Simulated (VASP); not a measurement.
Level of theory: PBE GGA with spin-orbit coupling, VASP's PBE PAW potentials (set 64) (plane waves; VASP).

VASP input:

POSCAR:
```
MnSb
4.0794140
  0.5000000106  -0.8660254416   0.0000000000
  0.5000000106   0.8660254416   0.0000000000
  0.0000000000   0.0000000000   1.3718007800
Mn Sb
2 2
Direct
  0.0000000000   0.0000000000   0.5000000000
  0.0000000000   0.0000000000   0.0000000000
  0.3333330000   0.6666670000   0.2500000000
  0.6666670000   0.3333330000   0.7500000000
```

INCAR:
```
SYSTEM = MnSb
PREC = Accurate
ENCUT = 400
EDIFF = 1E-7
NELM = 100
ALGO = Normal
LREAL = .FALSE.
LASPH = .TRUE.
ISMEAR = -5
GGA = PE
LMAXMIX = 4
MAGMOM = 0 0 3.2 0 0 3.2 0 0 -0.1 0 0 -0.1
LORBIT = 11
LWAVE = .FALSE.
LCHARG = .FALSE.
GGA_COMPAT = .FALSE.
LSORBIT = .TRUE.
ISYM = 2
ICHARG = 11
SAXIS = 0 0 1
NBANDS = 50
LORBMOM = .TRUE.
```

File KPOINTS:
```
Automatic mesh
0
Gamma
10 10 6
0 0 0
```

POTCAR, in this order: Mn_pv Sb (PBE.64 set). Program: vasp_ncl. Read from the step before: CHGCAR.

What VASP printed:

File OSZICAR:
```
       N       E                     dE             d eps       ncg     rms          rms(c)
DAV:   1     0.318160545176E+03    0.31816E+03   -0.16821E+04  8424   0.123E+03
DAV:   2    -0.407951407313E+01   -0.32224E+03   -0.30751E+03  7804   0.378E+02
DAV:   3    -0.258417961734E+02   -0.21762E+02   -0.20909E+02  8254   0.109E+02
DAV:   4    -0.265068363247E+02   -0.66504E+00   -0.66174E+00  7876   0.174E+01
DAV:   5    -0.265197901673E+02   -0.12954E-01   -0.12943E-01  8306   0.293E+00
DAV:   6    -0.265202818755E+02   -0.49171E-03   -0.49152E-03  8230   0.540E-01
DAV:   7    -0.265203074345E+02   -0.25559E-04   -0.25550E-04  8916   0.107E-01
DAV:   8    -0.265203080650E+02   -0.63050E-06   -0.62962E-06  8478   0.146E-02
DAV:   9    -0.265203080771E+02   -0.12111E-07   -0.13025E-07  6082   0.218E-03
   1 F= -.26520308E+02 E0= -.26520308E+02  d E =0.000000E+00  mag=     0.0000     0.0000     6.3404
```

### OUTCAR
```



 magnetization (x)

# of ion       s       p       d       tot
------------------------------------------
    1        0.000   0.000  -0.000  -0.000
    2        0.000   0.000   0.000   0.000
    3        0.000   0.000   0.000   0.000
    4       -0.000   0.000   0.000   0.000
--------------------------------------------------
tot          0.000   0.000   0.000   0.000

 magnetization (y)

# of ion       s       p       d       tot
------------------------------------------
    1        0.000   0.000  -0.000  -0.000
    2       -0.000  -0.000   0.000  -0.000
    3        0.000   0.000   0.000   0.000
    4        0.000   0.000   0.000   0.000
--------------------------------------------------
tot          0.000   0.000  -0.000  -0.000

 magnetization (z)

# of ion       s       p       d       tot
------------------------------------------
    1        0.033   0.029   3.146   3.208
    2        0.033   0.029   3.146   3.208
    3        0.003  -0.131   0.007  -0.121
    4        0.003  -0.131   0.007  -0.121
--------------------------------------------------
tot          0.073  -0.205   6.306   6.174

 orbital moment (x)

 # of ion     p       d       tot
 ----------------------------------------
  1         0.000  -0.000  -0.000
  2         0.000   0.000   0.000
  3        -0.000   0.000  -0.000
  4        -0.000   0.000  -0.000

 orbital moment (y)

 # of ion     p       d       tot
 ----------------------------------------
  1         0.000  -0.000  -0.000
  2        -0.000   0.000   0.000
  3        -0.000   0.000  -0.000
  4         0.000   0.000   0.000

 orbital moment (z)

 # of ion     p       d       tot
 ----------------------------------------
  1        -0.001   0.035   0.034
  2        -0.001   0.035   0.034
  3        -0.002  -0.001  -0.003
  4        -0.002  -0.001  -0.003

 Ion:    1  E_soc:     -0.0291423

 Ion:    2  E_soc:     -0.0291423

 Ion:    3  E_soc:     -0.1224426

 Ion:    4  E_soc:     -0.1224426
```
(Selected blocks of OUTCAR.)

**OUTCAR**
```
 val. band max:        8.6317255936   @ k =   0.5000   0.0000   0.5000

 cond. band min:       8.3471269176   @ k =   0.2000   0.2000   0.3333



 k-point     1 :       0.0000    0.0000    0.0000
  band No.  band energies     occupation
      1     -41.8925      1.00000
      2     -41.8845      1.00000
      3     -41.2427      1.00000
      4     -41.1350      1.00000
      5     -40.9766      1.00000
      6     -40.9655      1.00000
      7     -38.2443      1.00000
      8     -38.2384      1.00000
      9     -37.8100      1.00000
     10     -37.6791      1.00000
     11     -37.5424      1.00000
     12     -37.5292      1.00000
     13      -3.5233      1.00000
     14      -3.4820      1.00000
     15      -0.2537      1.00000
     16      -0.1389      1.00000
     17       2.5418      1.00000
     18       2.9761      1.00000
     19       4.3564      1.00000
     20       4.4611      1.00000
     21       5.1735      1.00000
     22       5.4951      1.00000
     23       5.4977      1.00000
     24       5.6126      1.00000
     25       5.8149      1.00000
     26       5.8606      1.00000
     27       5.9023      1.00000
     28       6.7120      1.00000
     29       6.7648      1.00000
     30       7.3080      1.00000
     31       8.2234      1.00000
     32       8.2528      1.00000
     33       8.3035      1.00000
     34       8.5953      0.60480
     35       8.6534     -0.20528
     36       8.6543      0.00000
     37       8.7342      0.00000
     38       9.1765      0.00000
     39       9.3004      0.00000
     40       9.8750      0.00000
     41       9.9133      0.00000
     42      10.7645      0.00000
     43      11.0866      0.00000
     44      11.0982      0.00000
     45      11.2506      0.00000
     46      11.4101      0.00000
     47      11.4878      0.00000
     48      11.5680      0.00000
     49      12.3604      0.00000
     50      12.5476      0.00000

 k-point     2 :       0.1000   -0.0000    0.0000
...
```

The density is held fixed in this step, so its total energy and stress have no physical meaning. Moments are given in the frame of SAXIS.

The compound is MnSb in the NiAs type structure. It was relaxed first, which changed the volume by -6 %.
